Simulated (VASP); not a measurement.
**Gap, carriers and strain in BiP**

Wanted: where the band edges of BiP lie, how heavy the carriers are and how strain moves the gap. The cell is generated by rule, not measured, and may not be a known phase.

Program: VASP 6.6.1. Level of theory: PBE; plane waves and PAW (Bi_d, P), in the first sound run; inputs show where later runs differ. Results are calculated unless marked as measured.

The structure was built from a prototype and need not be the compound's stable phase.

### 1. The structure

Symmetry: F-43m, No. 216, cubic system. Conventional cell: a = 5.958 Å, b = 5.958 Å, c = 5.958 Å, α = 90.00°, β = 90.00°, γ = 90.00°. Bi has 4 P at 2.58 Å nearest. Nearest to P lie 4 Bi at 2.58 Å. Farther neighbours are not listed.

Coordinates:

```
Bi P
1.0
     0.00000    2.97913    2.97913
     2.97913    0.00000    2.97913
     2.97913    2.97913    0.00000
Bi P
1 1
Cartesian
  0.0000 0.0000 0.0000
  1.4896 1.4896 1.4896
```

### 2. Relaxation of the atoms

The cell is kept as given; the atoms are relaxed first, so that no residual force shifts the band edges.

INCAR reads:

```
SYSTEM = BiP
PREC = Accurate
ENCUT = 400
EDIFF = 1E-06
NELM = 100
ISMEAR = 0
SIGMA = 0.02
LREAL = .FALSE.
ALGO = Normal
GGA = PE
NBANDS = 16
LORBIT = 11
LWAVE = .FALSE.
LCHARG = .FALSE.
KPAR = 4
IBRION = 2
NSW = 40
ISIF = 2
EDIFFG = -0.005
```

POSCAR reads:

```
BiP
1.0
    0.0000000000      2.9791300000      2.9791300000
    2.9791300000      0.0000000000      2.9791300000
    2.9791300000      2.9791300000      0.0000000000
Bi P
1 1
Direct
    0.0000000000      0.0000000000      0.0000000000
    0.2500000000      0.2500000000      0.2500000000
```

KPOINTS reads:

```
Automatic mesh
0
Gamma
8 8 8
0 0 0
```

Potentials, in the order of the species: Bi_d and P (PBE family, release 64).

Command:

```bash
> mpirun -np 4 vasp_std
```

Log:

```text
[banner, memory and clock lines left out]
running    4 mpi-ranks, on    1 nodes
 distrk:  each k-point on    1 cores,    4 groups
 distr:  one band on    1 cores,    1 groups

 POSCAR found type information on POSCAR BiP
 POSCAR found :  2 types and       2 ions
 LDA part: xc-table for (Slater+PW92), standard interpolation
 POSCAR, INCAR and KPOINTS ok, starting setup
 FFT: planning ... GRIDC
 FFT: planning ... GRID_SOFT
 FFT: planning ... GRID
 WAVECAR not read
 entering main loop
       N       E                     dE             d eps       ncg     rms          rms(c)
DAV:   1     0.138841760777E+03    0.13884E+03   -0.89013E+03   928   0.110E+03
DAV:   2     0.582432454818E+00   -0.13826E+03   -0.13599E+03  1024   0.313E+02
DAV:   3    -0.800973569363E+01   -0.85922E+01   -0.84557E+01  1240   0.839E+01
DAV:   4    -0.820001888674E+01   -0.19028E+00   -0.19026E+00  1128   0.142E+01
DAV:   5    -0.820882142163E+01   -0.88025E-02   -0.88024E-02  1416   0.259E+00    0.476E+00
DAV:   6    -0.780793299508E+01    0.40089E+00   -0.11312E+00  1272   0.581E+00    0.305E+00
DAV:   7    -0.779819465800E+01    0.97383E-02   -0.14544E-01  1200   0.181E+00    0.154E+00
DAV:   8    -0.779536158745E+01    0.28331E-02   -0.12786E-02  1176   0.101E+00    0.251E-01
DAV:   9    -0.779511797570E+01    0.24361E-03   -0.17682E-03  1272   0.330E-01    0.833E-02
DAV:  10    -0.779512184294E+01   -0.38672E-05   -0.40006E-04  1216   0.162E-01    0.261E-02
DAV:  11    -0.779512668945E+01   -0.48465E-05   -0.54640E-05  1360   0.577E-02    0.107E-02
DAV:  12    -0.779512716884E+01   -0.47939E-06   -0.42221E-06  1128   0.176E-02
   1 F= -.77951272E+01 E0= -.77946446E+01  d E =-.779513E+01
 curvature:   0.00 expect dE= 0.000E+00 dE for cont linesearch  0.000E+00
 trial: gam= 0.00000 g(F)=  0.531E-47 g(S)=  0.000E+00 ort = 0.000E+00 (trialstep = 0.100E+01)
 search vector abs. value=  0.100E-09
 reached required accuracy - stopping structural energy minimisation
```

Wall time 7.2 s (4 MPI ranks of AMD EPYC 7R43, shared host); peak memory 0.5 GiB; 26 s of CPU time.

Lines that name or quote the potential files are left out of all logs, and their timing lines are given in words.

Parts of OUTCAR (step 2):

```text
ion  position               nearest neighbor table
   1  0.000  0.000  0.000-   2 2.58   2 2.58   2 2.58   2 2.58
   2  0.250  0.250  0.250-   1 2.58   1 2.58   1 2.58   1 2.58

  LATTYP: Found a face centered cubic cell.
 ALAT       =     5.9582600000

 Subroutine GETGRP returns: Found 24 space group operations
 (whereof 24 operations were pure point group operations)

The static configuration has the point symmetry T_d .

 Found     29 irreducible k-points:

   k-points           NKPTS =     29   k-points in BZ     NKDIM =     29   number of bands    NBANDS=     16

   dimension x,y,z NGX =    28 NGY =   28 NGZ =   28
   dimension x,y,z NGXF=    56 NGYF=   56 NGZF=   56

   ENCUT  =  400.0 eV  29.40 Ry    5.42 a.u.   6.87  6.87  6.87*2*pi/ulx,y,z

   NELECT =      20.0000    total number of electrons

 k-points in reciprocal lattice and weights: Automatic mesh
   0.00000000  0.00000000  0.00000000       0.002
   0.12500000  0.00000000  0.00000000       0.016
   0.25000000  0.00000000  0.00000000       0.016
   0.37500000  0.00000000  0.00000000       0.016
   0.50000000  0.00000000  0.00000000       0.008
   0.12500000  0.12500000  0.00000000       0.012
   0.25000000  0.12500000  0.00000000       0.047
   0.37500000  0.12500000  0.00000000       0.047
   0.50000000  0.12500000  0.00000000       0.047
[...]
-0.37500000  0.50000000  0.12500000       0.023
  -0.25000000  0.50000000  0.25000000       0.012

 average (electrostatic) potential at core
       1-104.4213       2 -81.9148

 E-fermi :   6.9978

 k-point     1 :       0.0000    0.0000    0.0000
  band No.  band energies     occupation
    ...
      6      -7.8092      2.00000
      7       2.1655      2.00000
      8       4.7724      2.00000
      9       4.7724      2.00000
     10       4.7724      2.00000
     11       7.7292      0.00000
     12       7.7292      0.00000
     13       7.7292      0.00000
     14      11.3594      0.00000
     15      14.4184      0.00000
    ...

 k-point     2 :       0.1250    0.0000    0.0000
  band No.  band energies     occupation
    ...
      6      -7.6437      2.00000
      7       1.2097      2.00000
      8       4.5296      2.00000
      9       4.5296      2.00000
     10       4.9474      2.00000
     11       8.0609      0.00000
     12       8.0609      0.00000
     13       8.0862      0.00000
     14      12.2179      0.00000
     15      13.7649      0.00000
    ...

 k-point     3 :       0.2500    0.0000    0.0000
  band No.  band energies     occupation
    ...
      6      -7.1704      2.00000
      7      -0.4920      2.00000
      8       4.0844      2.00000
      9       4.0844      2.00000
     10       4.7542      2.00000
     11       8.6312      0.00000
     12       8.6312      0.00000
     13       9.3941      0.00000
     14      13.0620      0.00000
     15      13.4792      0.00000
    ...

  Total        6.1442320      6.1442320      6.1442320     -0.0000000      0.0000000     -0.0000000
  in kB      186.1571954    186.1571954    186.1571954     -0.0000000      0.0000000     -0.0000000
  external PRESSURE =     186.1571954 kB  Pullay stress =       0.0000000 kB

  energy-cutoff  :      400.00
  volume of cell :       52.88
      direct lattice vectors                 reciprocal lattice vectors
     0.000000000  2.979130000  2.979130000    -0.167834233  0.167834233  0.167834233
     2.979130000  0.000000000  2.979130000     0.167834233 -0.167834233  0.167834233
     2.979130000  2.979130000  0.000000000     0.167834233  0.167834233 -0.167834233

 POSITION                                       TOTAL-FORCE (eV/Angst)
 -----------------------------------------------------------------------------------
      0.00000      0.00000      0.00000         0.000000      0.000000      0.000000
      1.48957      1.48957      1.48957        -0.000000     -0.000000     -0.000000
 -----------------------------------------------------------------------------------
    total drift:                                0.000000      0.000000      0.000000

  FREE ENERGIE OF THE ION-ELECTRON SYSTEM (eV)
  ---------------------------------------------------
  free  energy   TOTEN  =        -7.7951271688 eV

  energy  without entropy=       -7.7941620677  energy(sigma->0) =       -7.79464462

 reached required accuracy - stopping structural energy minimisation

 total charge
# of ion       s       p       d       tot
------------------------------------------
    1        1.588   1.342   9.983  12.913
    2        1.113   1.435   0.000   2.547
--------------------------------------------------
tot          2.700   2.777   9.983  15.460

[... 3 further parts left out ...]
```

CONTCAR:

```
BiP
   1.00000000000000
     0.0000000000000000    2.9791300000000001    2.9791300000000001
     2.9791300000000001    0.0000000000000000    2.9791300000000001
     2.9791300000000001    2.9791300000000001    0.0000000000000000
  Bi              P
     1     1
Direct
     0.0000000000000000    0.0000000000000000    0.0000000000000000
     0.2500000000000000    0.2500000000000000    0.2500000000000000
```

The k-mesh is coarse for a metal. The run keeps the 24 symmetry operations of its start, so it cannot find a distortion of lower symmetry.

The forces vanish from the start, and no atom moves.

Numbers from this step:

```
SCF cycles              : 12
electrons               : 20
bands                   : 16
irreducible k-points    : 29
symmetry operations     : 24
free energy (TOTEN)     : -7.795 eV
energy at zero smearing : -7.795 eV
Fermi energy            : 6.998 eV
pressure                : 18.62 GPa
metallic                : yes
```

### 3. Bands on a dense mesh

A dense even mesh and a path are solved together, since either alone can miss a band edge.

Edit INCAR of step 2 so:

```diff
@@ -10,3 +10,3 @@
 GGA = PE
-NBANDS = 16
+NBANDS = 22
 LORBIT = 11
@@ -15,5 +15,2 @@
 KPAR = 4
-IBRION = 2
-NSW = 40
 ISIF = 2
-EDIFFG = -0.005
```

POSCAR is that of step 2.

KPOINTS reads:

```
Automatic mesh
0
Gamma
12 12 12
0 0 0
```

KPOINTS_OPT reads:

```
Line mode
24
Line-mode
Reciprocal
  0.00000000   0.00000000   0.00000000 GAMMA
  0.50000000   0.00000000   0.50000000 X

  0.50000000   0.00000000   0.50000000 X
  0.50000000   0.25000000   0.75000000 W

  0.50000000   0.25000000   0.75000000 W
  0.37500000   0.37500000   0.75000000 K

  0.37500000   0.37500000   0.75000000 K
  0.00000000   0.00000000   0.00000000 GAMMA

  0.00000000   0.00000000   0.00000000 GAMMA
  0.50000000   0.50000000   0.50000000 L

  0.50000000   0.50000000   0.50000000 L
  0.62500000   0.25000000   0.62500000 U

  0.62500000   0.25000000   0.62500000 U
  0.50000000   0.25000000   0.75000000 W

  0.50000000   0.25000000   0.75000000 W
  0.50000000   0.50000000   0.50000000 L

  0.50000000   0.50000000   0.50000000 L
  0.37500000   0.37500000   0.75000000 K

  0.62500000   0.25000000   0.62500000 U
  0.50000000   0.00000000   0.50000000 X
```

Command:

```bash
> mpirun -np 4 vasp_std
```

Log:

```text
[... set-up lines as in an earlier step ...]
 entering main loop
       N       E                     dE             d eps       ncg     rms          rms(c)
DAV:   1     0.155239406328E+03    0.15524E+03   -0.82645E+03  3224   0.806E+02
DAV:   2     0.450071988925E+01   -0.15074E+03   -0.14400E+03  3344   0.269E+02
DAV:   3    -0.788276135514E+01   -0.12383E+02   -0.12286E+02  3844   0.762E+01
DAV:   4    -0.820835113377E+01   -0.32559E+00   -0.32540E+00  3858   0.131E+01
DAV:   5    -0.822106590649E+01   -0.12715E-01   -0.12714E-01  4452   0.243E+00    0.477E+00
DAV:   6    -0.785246960436E+01    0.36860E+00   -0.80745E-01  5008   0.413E+00    0.310E+00
DAV:   7    -0.784180848590E+01    0.10661E-01   -0.11043E-01  3918   0.128E+00    0.151E+00
DAV:   8    -0.783889752165E+01    0.29110E-02   -0.93477E-03  4162   0.660E-01    0.291E-01
DAV:   9    -0.783873587520E+01    0.16165E-03   -0.12895E-03  4482   0.230E-01    0.845E-02
DAV:  10    -0.783873045653E+01    0.54187E-05   -0.23956E-04  4332   0.100E-01    0.263E-02
DAV:  11    -0.783873457569E+01   -0.41192E-05   -0.28771E-05  4264   0.293E-02    0.111E-02
DAV:  12    -0.783873502563E+01   -0.44994E-06   -0.34189E-06  4002   0.156E-02
   1 F= -.78387350E+01 E0= -.78386586E+01  d E =-.152780E-03
 Start KPOINTS_OPT (optional k-point list driver)
k-point batch [1-72\240]
       N       E                     dE             ncg
DAV:   1     0.371618618652E+03   -0.36531E+05     3206
DAV:   2    -0.104231971209E+05   -0.10795E+05     3356
DAV:   3    -0.113052967375E+05   -0.88210E+03     3990
DAV:   4    -0.113277727666E+05   -0.22476E+02     3952
DAV:   5    -0.113286418269E+05   -0.86906E+00     4534
DAV:   6    -0.113286621338E+05   -0.20307E-01     4234
DAV:   7    -0.113286625827E+05   -0.44885E-03     4606
DAV:   8    -0.113286625875E+05   -0.47893E-05     3212
DAV:   9    -0.113286625880E+05   -0.48912E-06     2688
[...]
k-point batch [217-240\240]
       N       E                     dE             ncg
DAV:   1     0.270683252537E+05   -0.14471E+05     1076
DAV:   2     0.234957527614E+05   -0.35726E+04     1130
DAV:   3     0.232107741665E+05   -0.28498E+03     1314
DAV:   4     0.232032518113E+05   -0.75224E+01     1318
DAV:   5     0.232029761326E+05   -0.27568E+00     1544
DAV:   6     0.232029694638E+05   -0.66687E-02     1412
DAV:   7     0.232029693552E+05   -0.10859E-03     1552
DAV:   8     0.232029693544E+05   -0.87100E-06     1032
```

The job ended after 60 s (4 MPI ranks; peak memory 0.75 GiB).

Parts of OUTCAR (step 3):

```text
The static configuration has the point symmetry T_d .

 Found     72 irreducible k-points:

   k-points           NKPTS =     72   k-points in BZ     NKDIM =     72   number of bands    NBANDS=     22

   NELECT =      20.0000    total number of electrons

 E-fermi :   7.0324

 k-point     1 :       0.0000    0.0000    0.0000
  band No.  band energies     occupation
    ...
      6      -7.8225      2.00000
      7       2.1425      2.00000
      8       4.7473      2.00000
      9       4.7473      2.00000
     10       4.7473      2.00000
     11       7.7205      0.00000
     12       7.7205      0.00000
     13       7.7205      0.00000
     14      11.3537      0.00000
     15      14.4056      0.00000
    ...

 k-point     2 :       0.0833    0.0000    0.0000
  band No.  band energies     occupation
    ...
      6      -7.7486      2.00000
      7       1.6661      2.00000
      8       4.6306      2.00000
      9       4.6306      2.00000
     10       4.8765      2.00000
     11       7.8549      0.00000
     12       7.8799      0.00000
     13       7.8799      0.00000
     14      11.7752      0.00000
     15      14.0115      0.00000
    ...

  Total        6.0201149      6.0201149      6.0201149      0.0000000      0.0000000     -0.0000000
  in kB      182.3967118    182.3967118    182.3967118      0.0000000      0.0000000     -0.0000000
  external PRESSURE =     182.3967118 kB  Pullay stress =       0.0000000 kB

 POSITION                                       TOTAL-FORCE (eV/Angst)
 -----------------------------------------------------------------------------------
      0.00000      0.00000      0.00000        -0.000000     -0.000000     -0.000000
      1.48957      1.48957      1.48957         0.000000      0.000000      0.000000
 -----------------------------------------------------------------------------------
    total drift:                                0.000000      0.000000      0.000000

  FREE ENERGIE OF THE ION-ELECTRON SYSTEM (eV)
  ---------------------------------------------------
  free  energy   TOTEN  =        -7.8387350256 eV

  energy  without entropy=       -7.8385822460  energy(sigma->0) =       -7.83865864

 total charge
# of ion       s       p       d       tot
------------------------------------------
    1        1.579   1.354   9.983  12.916
    2        1.121   1.422   0.000   2.543
--------------------------------------------------
tot          2.700   2.776   9.983  15.459

[... 6 parts as in an earlier step ...]

[... 6 further parts left out ...]
```

Numbers from this step:

```yaml
bands: 22
irreducible_k_points: 72
free_energy_toten: -7.839 eV
energy_at_zero_smearing: -7.839 eV
fermi_energy: 7.032 eV
pressure: 18.24 GPa
```

Electronic bands along the path, in eV, zero at the Fermi level; # counts the bands kept:

| point | #1 | #2 | #3 | #4 | #5 | #6 | #7 | #8 |
| --- | --- | --- | --- | --- | --- | --- | --- | --- |
| Γ | -4.89 | -2.28 | -2.28 | -2.28 | 0.69 | 0.69 | 0.69 | 4.32 |
| 0.48 of the way | -7.71 | -3.78 | -3.78 | -0.76 | -0.19 | 3.03 | 3.03 | 4.73 |
| X | -11.06 | -4.76 | -4.76 | -0.99 | -0.88 | 6.07 | 6.07 | 6.44 |
| 0.48 of the way | -11.03 | -5.06 | -4.99 | -0.32 | -0.01 | 4.71 | 4.81 | 6.92 |
| W | -11.00 | -5.35 | -5.22 | 0.67 | 2.12 | 2.19 | 3.55 | 7.09 |
| 0.52 of the way | -10.85 | -5.55 | -4.75 | -0.10 | 1.46 | 3.46 | 4.08 | 6.27 |
| K | -10.77 | -5.63 | -4.39 | -0.76 | 1.40 | 4.46 | 4.48 | 5.36 |
| 0.52 of the way | -7.98 | -4.39 | -2.94 | -1.16 | 1.57 | 1.65 | 2.57 | 5.69 |
| Γ | -4.89 | -2.28 | -2.28 | -2.28 | 0.69 | 0.69 | 0.69 | 4.32 |
| 0.52 of the way | -7.69 | -3.01 | -3.01 | -2.32 | 1.63 | 1.63 | 2.49 | 6.02 |
| L | -9.80 | -3.43 | -3.43 | -2.69 | 1.93 | 1.93 | 4.75 | 6.35 |
| 0.52 of the way | -10.04 | -5.18 | -3.87 | -0.92 | 1.75 | 2.94 | 4.10 | 6.24 |
| U | -10.77 | -5.63 | -4.39 | -0.76 | 1.40 | 4.46 | 4.48 | 5.36 |
| 0.52 of the way | -10.86 | -5.54 | -4.81 | 0.00 | 1.48 | 3.35 | 4.01 | 6.37 |
| W | -11.00 | -5.35 | -5.22 | 0.67 | 2.12 | 2.19 | 3.55 | 7.09 |
| 0.52 of the way | -10.08 | -5.22 | -4.03 | -0.63 | 1.59 | 2.92 | 4.28 | 5.82 |
| L | -9.80 | -3.43 | -3.43 | -2.69 | 1.93 | 1.93 | 4.75 | 6.35 |
| 0.52 of the way | -10.04 | -5.18 | -3.87 | -0.92 | 1.75 | 2.94 | 4.10 | 6.24 |
| K | -10.77 | -5.63 | -4.39 | -0.76 | 1.40 | 4.46 | 4.48 | 5.36 |
| jump to U | -10.77 | -5.63 | -4.39 | -0.76 | 1.40 | 4.46 | 4.48 | 5.36 |
| 0.48 of the way | -11.02 | -5.16 | -4.65 | -0.89 | -0.08 | 5.21 | 5.48 | 6.38 |
| X | -11.06 | -4.76 | -4.76 | -0.99 | -0.88 | 6.07 | 6.07 | 6.44 |

Of the projections kept (Bi, P), the largest for each band there; the rest of the weight can lie on other orbitals:

| point | #1 | #2 | #3 | #4 | #5 | #6 | #7 | #8 |
| --- | --- | --- | --- | --- | --- | --- | --- | --- |
| Γ | P 0.51 | P 0.58 | P 0.58 | P 0.58 | Bi 0.80 | Bi 0.80 | Bi 0.80 | Bi 0.77 |
| X | P 0.82 | Bi 0.53 | Bi 0.53 | P 0.59 | Bi 0.73 | Bi 0.58 | Bi 0.58 | P 0.82 |
| W | P 0.83 | Bi 0.59 | Bi 0.52 | P 0.72 | Bi 0.76 | P 0.67 | Bi 0.99 | P 0.60 |
| K | P 0.66 | Bi 0.57 | Bi 0.53 | Bi 0.52 | P 0.57 | Bi 0.71 | Bi 0.60 | P 0.55 |
| Γ | P 0.51 | P 0.58 | P 0.58 | P 0.58 | Bi 0.80 | Bi 0.80 | Bi 0.80 | Bi 0.77 |
| L | Bi 0.50 | P 0.51 | Bi 0.50 | Bi 0.52 | Bi 0.72 | Bi 0.72 | P 0.70 | P 0.68 |

The electronic bands as a text plot (rows in eV, shown from -8.0 to 6.4 only):

```
    6.1 | **    ***    *   **  **    ****** **  *  *  * *  *    *
    5.5 |  *   ** *     *    ** *   *         **    **      ****
    4.9 | * ****   *     **              **            ***    *
    4.3 |*    *     *   ***      ***    *  ** ***   ***   *  *
    3.7 |           ****  *                  ** ****       **
    3.1 |    *         *   *           *     *   *   *     *
    2.5 |   *        **   *****       *    **      ** *   *
    1.9 |  *          *  *   * *     **********   *** ********
    1.3 | *          * **     ***   **         ***   *
    0.7 |*          ***        *****              **          *
    0.1 | ** *      *  *                         *  *
   -0.5 |   * *** **    ****                 ****    *      ** *
   -1.1 |  * ******         ***             *         *    *  ***
   -1.7 | *                    **          *              *
   -2.3 |*                     *********  *            * *
   -2.9 | **                 ** *    ** **              *
   -3.5 |   *              **  *       *****          *****
   -4.1 |    **          **   *             ****     * * * ***
   -4.7 |*     *****   **    *    *        *    *  ** *   *   ***
   -5.3 | *         ****   **    * *        **  ******     ** **
   -5.9 |               ***     *   *         **             *
   -6.5 |  *                   *     *
   -7.1 |   *
   -7.7 |                     *       *
         Γ       X    W  K        Γ      L     U  W     L   K|U X
```

At 18.2 GPa the cell is away from the equilibrium volume of this level: left free, it would expand.

[end of part 1 of 3]

[Lines on the potential files, build, host, timing and source positions are cut from VASP's logs without a mark.]

[Logs are printed without paths, hosts, clocks, repeated set-up lines and the standing remarks that a program may print on its own settings, such as how far it seeks lower states.]

[Hosts, paths, dates, database ids (printed as entryN), source tags and the programs' standing remarks are cut or masked in the printed files.]

[In band tables of VASP the shares of atoms and orbitals are scaled to a sum of 1 inside the atoms' spheres.]
